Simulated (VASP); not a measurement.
# SiB3 (I4/mmm) in VASP: notebook

SiB3 is run at these levels: r2SCAN; tasks: single point.

All numbers are computed with VASP 6.6.1; they aren't measurements. Logs are shortened: lines on timing, memory, paths and dates and some standing lists are left out, and cuts for length are marked.

### Step 1. The cell of the first run

Symmetry: I4/mmm, No. 139, tetragonal system. Conventional cell: a = 2.965 Å, b = 2.965 Å, c = 6.975 Å, α = 90.00°, β = 90.00°, γ = 90.00°. Within 2.8 Å of Si (site symmetry 4/mmm) lie 12 B at 2.10 to 2.29 Å. Within 2.8 Å of B (site symmetry 4/mmm) lie 4 Si at 2.10 Å and 8 B at 2.29 Å. B (site symmetry -4m2) has 8 B at 2.10 to 2.29 Å and 4 Si at 2.29 Å within 2.8 Å.

### Step 2. Single point, r2SCAN

The input, POSCAR:

```
SiB3
1.0
   -1.4823547906      1.4823547906      3.4875937360
    1.4823547906     -1.4823547906      3.4875937360
    1.4823547906      1.4823547906     -3.4875937360
Si B
1 3
Direct
    0.0000000000      0.0000000000      0.0000000000
    0.5000000000      0.5000000000      0.0000000000
    0.2500000000      0.7500000000      0.5000000000
    0.7500000000      0.2500000000      0.5000000000
```

The input, INCAR.step1:

```
ALGO = Normal ; EDIFF = 1E-4
ENCUT = 520 ; GGA = PE
ISMEAR = 0 ; LASPH = True
LCHARG = False ; LREAL = False
LWAVE = True ; NBANDS = 14
NELM = 80 ; PREC = Accurate
SIGMA = 0.1
```

The input, INCAR.step2:

```
ALGO = Normal ; EDIFF = 1E-7
ENCUT = 520 ; ISIF = 2
ISMEAR = 0 ; ISTART = 1
LASPH = True ; LCHARG = True
LELF = True ; LMIXTAU = True
LREAL = False ; LVHAR = True
LWAVE = False ; METAGGA = R2SCAN
NBANDS = 14 ; NELM = 80
PREC = Accurate ; SIGMA = 0.1
```

The input, KPOINTS:

```
k-points
0
Gamma
  8 8 8
```

Potentials or basis: VASP PAW PBE potentials, release 64 (Si, B).

On the command line:

```console
cat potpaw_PBE.64/Si/POTCAR potpaw_PBE.64/B/POTCAR > POTCAR
cp INCAR.step1 INCAR
mpirun -np 1 vasp_std > vasp.out
cp INCAR.step2 INCAR
mpirun -np 1 vasp_std > vasp.out
```

OUTCAR:

```text
EDIFF = 1E-7
   ENCUT = 520
   ISIF = 2
   ISMEAR = 0
   ISTART = 1
   LASPH = True
   LREAL = False
   METAGGA = R2SCAN
   NELM = 80
   PREC = Accurate

 ion  position               nearest neighbor table
   1  0.000  0.000  0.000-   2 2.10   2 2.10   2 2.10   2 2.10   4 2.29   3 2.29   4 2.29   3 2.29
                             4 2.29   4 2.29   3 2.29   3 2.29
   2  0.500  0.500  0.000-   1 2.10   1 2.10   1 2.10   1 2.10
   3  0.250  0.750  0.500-   4 2.10   4 2.10   4 2.10   4 2.10   1 2.29   1 2.29   1 2.29   1 2.29

   4  0.750  0.250  0.500-   3 2.10   3 2.10   3 2.10   3 2.10   1 2.29   1 2.29   1 2.29   1 2.29

  LATTYP: Found a body centered tetragonal cell.
 ALAT       =     2.9647095812
 C/A-ratio  =     2.3527388707

  Lattice vectors:

 A1 = (  -1.4823547906,   1.4823547906,   3.4875937360)
 A2 = (   1.4823547906,  -1.4823547906,   3.4875937360)
 A3 = (   1.4823547906,   1.4823547906,  -3.4875937360)

Analysis of symmetry for initial positions (statically):
=====================================================================
 Subroutine PRICEL returns:
 Original cell was already a primitive cell.

 Routine SETGRP: Setting up the symmetry group for a
 body centered tetragonal supercell.

 Subroutine GETGRP returns: Found 16 space group operations
 (whereof 16 operations were pure point group operations)
 out of a pool of 16 trial point group operations.

The static configuration has the point symmetry D_4h.

Analysis of symmetry for dynamics (positions and initial velocities):
=====================================================================
 Subroutine PRICEL returns:
 Original cell was already a primitive cell.

 Routine SETGRP: Setting up the symmetry group for a
 body centered tetragonal supercell.

 Subroutine GETGRP returns: Found 16 space group operations
 (whereof 16 operations were pure point group operations)
 out of a pool of 16 trial point group operations.

The dynamic configuration has the point symmetry D_4h.

 Subroutine INISYM returns: Found 16 space group operations
 (whereof 16 operations are pure point group operations),
 and found     1 'primitive' translations

----------------------------------------------------------------------------------------

                                     Primitive cell

  volume of cell :      30.6542

  direct lattice vectors                    reciprocal lattice vectors
    -1.482354791  1.482354791  3.487593736     0.000000000  0.337301166  0.143365322
     1.482354791 -1.482354791  3.487593736     0.337301166  0.000000000  0.143365322
     1.482354791  1.482354791 -3.487593736     0.337301166  0.337301166  0.000000000

  length of vectors
     4.069159805  4.069159805  4.069159805     0.366504696  0.366504696  0.477015884

  position of ions in fractional coordinates (direct lattice)
     0.000000000  0.000000000  0.000000000
     0.500000000  0.500000000  0.000000000
     0.250000000  0.750000000  0.500000000
     0.750000000  0.250000000  0.500000000

  ion indices of the primitive-cell ions
   primitive index   ion index
                 1           1
                 2           2
                 3           3
                 4           4

----------------------------------------------------------------------------------------

 KPOINTS: k-points

Automatic generation of k-mesh.
 Grid dimensions read from file:
 generate k-points for:    8    8    8

 Generating k-lattice:

  Cartesian coordinates                     Fractional coordinates (reciprocal lattice)
     0.000000000  0.042162646  0.017920665     0.125000000 -0.000000000  0.000000000
     0.042162646  0.000000000  0.017920665    -0.000000000  0.125000000  0.000000000
     0.042162646  0.042162646  0.000000000     0.000000000  0.000000000  0.125000000

  Length of vectors
     0.045813087  0.045813087  0.059626986

  Shift w.r.t. Gamma in fractional coordinates (k-lattice)
     0.000000000  0.000000000  0.000000000

 Subroutine IBZKPT returns following result:
 ===========================================

 Found     59 irreducible k-points:

 Following reciprocal coordinates:
            Coordinates               Weight
  0.000000  0.000000  0.000000      1.000000
  0.125000 -0.000000  0.000000      8.000000
  0.250000 -0.000000  0.000000      8.000000
  0.375000 -0.000000  0.000000      8.000000
  0.500000 -0.000000  0.000000      4.000000
  0.125000  0.125000  0.000000      8.000000
[... 16 lines left out ...]
  0.250000  0.125000  0.125000     16.000000
  0.375000  0.125000  0.125000      8.000000
 [... further k-points ...]
   k-points           NKPTS =     59   k-points in BZ     NKDIM =     59   number of bands    NBANDS=     14
   number of dos      NEDOS =    301   number of ions     NIONS =      4
   total plane-waves  NPLWV =  27000
   dimension x,y,z NGX =    30 NGY =   30 NGZ =   30
   dimension x,y,z NGXF=    60 NGYF=   60 NGZF=   60
   ions per type =               1   3
   NGX,Y,Z   is equivalent  to a cutoff of  12.26, 12.26, 12.26 a.u.
   NGXF,Y,Z  is equivalent  to a cutoff of  24.51, 24.51, 24.51 a.u.
 SYSTEM =  unknown system
   PREC   = accura    normal or accurate (medium, high low for compatibility)
   ISTART =      1    job   : 0-new  1-cont  2-samecut
   ICHARG =      0    charge: 1-file 2-atom 10-const
   ISPIN  =      1    spin polarized calculation?
   LNONCOLLINEAR =      F non collinear calculations
   LSORBIT =      F    spin-orbit coupling
   LASPH  =      T    aspherical Exc in radial PAW
   ENCUT  =  520.0 eV  38.22 Ry    6.18 a.u.   7.57  7.57  7.57*2*pi/ulx,y,z
   NELM   =     80;   NELMIN=  2; NELMDL=  0     # of ELM steps
   EDIFF  = 0.1E-06   stopping-criterion for ELM
   LREAL  =      F    real-space projection
   EDIFFG = 0.1E-05   stopping-criterion for IOM
   NSW    =      0    number of steps for IOM
   IBRION =     -1    ionic relax: 0-MD 1-quasi-New 2-CG
   NFREE  =      0    steps in history (QN), initial steepest desc. (CG)
   ISIF   =      2    stress and relaxation
   ISYM   =      2    0-nonsym 1-usesym 2-fastsym
   POTIM  = 0.5000    time-step for ionic-motion
   TEBEG  =    0.0;   TEEND  =   0.0 temperature during run
   PSTRESS=    0.0 pullay stress
   NELECT =      13.0000    total number of electrons
   NUPDOWN=      -1.0000    fix difference up-down
   EMIN   =  10.00;   EMAX   =-10.00  energy-range for DOS
   EFERMI =   0.00;   METHOD = LEGACY
   ISMEAR =     0;   SIGMA  =   0.10  broadening in eV -4-tet -1-fermi 0-gaus
   EFERMI_NEDOS =   21; number of points for ismear=-14 and -15
   IALGO  =     38    algorithm
   IMIX   =      4    mixing-type and parameters
     AMIX     =   0.40;   BMIX     =  1.00
     AMIX_MAG =   1.60;   BMIX_MAG =  1.00
  volume/ion in A,a.u.               =       7.66        51.72
  Fermi-wavevector in a.u.,A,eV,Ry     =   1.229964  2.324296 20.583063  1.512812
  Thomas-Fermi vector in A             =   2.364831
   LORBIT       =      0    0 simple, 1 ext, 2 COOP (PROOUT), +10 PAW based schemes
   METAGGA = R2SCAN    functional components
   LHFCALC =     F    Hartree Fock is set to
   AEXX    =    0.0000 exact exchange contribution
   IVDW    =     0    specifies the selected vdW correction
   LEPSILON=     F    determine dielectric tensor
   LRPA    =     F    only Hartree local field effects (RPA)
 non-spin polarized calculation
 Gauss-broadening in eV      SIGMA  =   0.10
  energy-cutoff  :      520.00
  volume of cell :       30.65
 maximum number of plane-waves:       845
   NGX = 15   NGY = 15   NGZ = 15

 number of electron      13.0000000 magnetization

 Free energy of the ion-electron system (eV)
  ---------------------------------------------------
  ext. energy  EPLUGINS =         0.00000000
  ---------------------------------------------------
  free energy    TOTEN  =       -25.01546182 eV

  energy without entropy =      -25.01364900  energy(sigma->0) =      -25.01455541

 E-fermi :  10.7423     XC(G=0): -13.4409

 val. band max:       10.6339132211   @ k =  -0.2500   0.2500   0.1250
 cond. band min:      10.7539618676   @ k =   0.2500  -0.0000   0.0000
 fundamental gap:      0.1200486465
 Fermi energy:        10.7422767909

 k-point     1 :       0.0000    0.0000    0.0000
  band No.  band energies     occupation
      1      -7.7312      2.00000
      2       2.2457      2.00000
      3       5.1386      2.00000
      4       8.0917      2.00000
      5       8.0917      2.00000
      6       8.5311      2.00000
      7       8.5311      2.00000
      8      10.5659      1.98739
      9      13.3987      0.00000
     10      13.6639      0.00000
     11      15.4429      0.00000
     12      19.5748      0.00000
     13      19.5748      0.00000
     14      24.3650      0.00000

 k-point     2 :       0.1250   -0.0000    0.0000
  band No.  band energies     occupation
      1      -7.4416      2.00000
      2       1.9822      2.00000
      3       5.7099      2.00000
      4       5.9661      2.00000
      5       7.0810      2.00000
      6       7.8672      2.00000
      7       9.3134      2.00000
      8      12.1806      0.00000
      9      13.8203      0.00000
     10      15.2880      0.00000
     11      16.5362      0.00000
     12      17.7348      0.00000
     13      19.0282      0.00000
     14      24.6869      0.00000

 k-point     3 :       0.2500   -0.0000    0.0000
  band No.  band energies     occupation
      1      -6.5749      2.00000
      2       1.7061      2.00000
      3       2.4179      2.00000
      4       5.1376      2.00000
      5       7.7639      2.00000
      6       8.0410      2.00000
      7      10.7540      0.86875
      8      13.1745      0.00000
      9      14.9804      0.00000
     10      15.0260      0.00000
     11      17.3242      0.00000
     12      18.1161      0.00000
     13      18.7584      0.00000
     14      22.3366      0.00000
[... 324 lines left out ...]
 k-point    23 :       0.2500    0.1250    0.1250
  band No.  band energies     occupation
      1      -4.1675      2.00000
      2       0.3098      2.00000
      3       2.6808      2.00000
      4       3.3919      2.00000
      5       5.4556      2.00000
      6       7.3803      2.00000
      7       8.5862      2.00000
      8      11.5286      0.00000
      9      14.2717      0.00000
     10      16.9916      0.00000
     11      19.1067      0.00000
     12      19.6467      0.00000
     13      20.8742      0.00000
     14      21.4526      0.00000

 k-point    24 :       0.3750    0.1250    0.1250
  band No.  band energies     occupation
      1      -2.2858      2.00000
      2      -2.0795      2.00000
      3       3.0578      2.00000
      4       3.0895      2.00000
      5       5.6501      2.00000
      6       6.2138      2.00000
      7      10.5459      1.99453
      8      11.7996      0.00000
      9      13.8508      0.00000
     10      14.7732      0.00000
     11      19.2990      0.00000
     12      19.9642      0.00000
     13      20.8000      0.00000
     14      20.8880      0.00000

 [... further k-points ...]
[... 5 lines left out ...]
  --------------------------------------------------------------------------------------
  -------------------------------------------------------------------------------------
  Total       -0.0272873     -0.0272873      0.0485046      0.0000000      0.0000000     -0.0000000
  in kB       -1.4262013     -1.4262013      2.5351469      0.0000000      0.0000000     -0.0000000
  external PRESSURE =      -0.1057519 kB  Pullay stress =       0.0000000 kB

 VOLUME and BASIS-vectors are now :
 -----------------------------------------------------------------------------
  energy-cutoff  :      520.00
  volume of cell :       30.65
      direct lattice vectors                 reciprocal lattice vectors
    -1.482354791  1.482354791  3.487593736     0.000000000  0.337301166  0.143365322
     1.482354791 -1.482354791  3.487593736     0.337301166  0.000000000  0.143365322
     1.482354791  1.482354791 -3.487593736     0.337301166  0.337301166  0.000000000

 POSITION                                       TOTAL-FORCE (eV/Angst)
 -----------------------------------------------------------------------------------
      0.00000      0.00000      0.00000        -0.000000     -0.000000      0.000000
      0.00000      0.00000      3.48759        -0.000000     -0.000000      0.000000
      1.48235      0.00000      1.74380         0.000000      0.000000     -0.000000
      0.00000      1.48235      1.74380         0.000000      0.000000      0.000000
 -----------------------------------------------------------------------------------
    total drift:                                0.000000     -0.000000      0.000000

  FREE ENERGIE OF THE ION-ELECTRON SYSTEM (eV)
  ---------------------------------------------------
  free  energy   TOTEN  =       -25.0154618191 eV

  energy  without entropy=      -25.0136490043  energy(sigma->0) =      -25.01455541
```

Wall time 91 s (1 thread of Intel Xeon Platinum 8488C (Sapphire Rapids), shared host); peak memory 0.17 GiB.

What came out:

- Free energy: -25.0155 eV
- Pressure: 0.0 GPa
- Band gap on the k mesh: zero (an odd number of electrons rules out a gap without spin polarisation)

Caveat: the PAW data sets were made with another functional, which shifts forces and pressure a little.

### Step 3. Single point, r2SCAN

This run uses another cell than the first one, of 8.61 Å³/atom.

The input, POSCAR:

```
SiB3
1.0
   -1.5682055922      1.5682055922      3.5030046994
    1.5682055922     -1.5682055922      3.5030046994
    1.5682055922      1.5682055922     -3.5030046994
Si B
1 3
Direct
    0.0000000000      0.0000000000      0.0000000000
    0.5000000000      0.5000000000      0.0000000000
    0.2500000000      0.7500000000      0.5000000000
    0.7500000000      0.2500000000      0.5000000000
```

The input, INCAR.step1:

```
SYSTEM = SiB3
  ALGO = Normal
  EDIFF = 1E-4
  ENCUT = 520
  GGA = PE
  ISMEAR = 0
  LASPH = .True.
  LCHARG = .False.
  LREAL = .False.
  LWAVE = .True.
  NBANDS = 14
  NELM = 60
  PREC = Accurate
  SIGMA = 0.1
```

The input, INCAR.step2:

```
SYSTEM = SiB3
  ALGO = Normal
  EDIFF = 1E-7
  ENCUT = 520
  ISIF = 2
  ISMEAR = 0
  ISTART = 1
  LASPH = .True.
  LCHARG = .False.
  LMIXTAU = .True.
  LREAL = .False.
  LWAVE = .False.
  METAGGA = R2SCAN
  NBANDS = 14
  NELM = 60
  PREC = Accurate
  SIGMA = 0.1
```

The input, KPOINTS:

```
k-points
0
Gamma
  8 8 8
  0 0 0
```

Potentials or basis: VASP PAW PBE potentials, release 64 (Si, B).

On the command line:

```console
cat potpaw_PBE.64/Si/POTCAR potpaw_PBE.64/B/POTCAR > POTCAR
cp INCAR.step1 INCAR
mpirun -np 1 vasp_std > vasp.out
cp INCAR.step2 INCAR
mpirun -np 1 vasp_std > vasp.out
```

Wall time 70 s (1 thread of Intel Xeon Platinum 8488C (Sapphire Rapids), shared host); peak memory 0.19 GiB.

Results (log left out):

| Quantity | Value |
| --- | --- |
| Free energy | -24.6865 eV |
| Pressure | -19.4 GPa |
| Band gap on the k mesh | zero (an odd number of electrons rules out a gap without spin polarisation) |

Stress tensor (GPa, compression positive):
```
-24.05   0.00   0.00
  0.00 -24.05   0.00
  0.00   0.00 -10.13
```

Levels at points of the mesh, in eV from the Fermi level:
```tsv
k point	band 3	band 4	band 5	band 6	band 7	band 8	band 9	band 10	band 11	band 12
(0.00, 0.00, 0.00)	-4.58	-2.59	-2.59	-2.27	-2.27	-0.35	1.39	2.04	2.87	7.03
(0.50, 0.00, 0.00)	-7.57	-7.50	-1.50	-0.37	1.87	2.49	3.30	3.47	3.84	6.03
(0.50, 0.50, 0.00)	-8.64	-7.98	-6.59	-6.53	-0.74	0.91	1.38	1.51	8.42	10.68
(0.50, 0.50, 0.50)	-5.30	-5.30	-1.57	-0.14	3.59	3.59	4.28	5.66	6.53	8.20
```

Caveat: the cell stands under tension; the PAW data sets were made with another functional, which shifts forces and pressure a little.
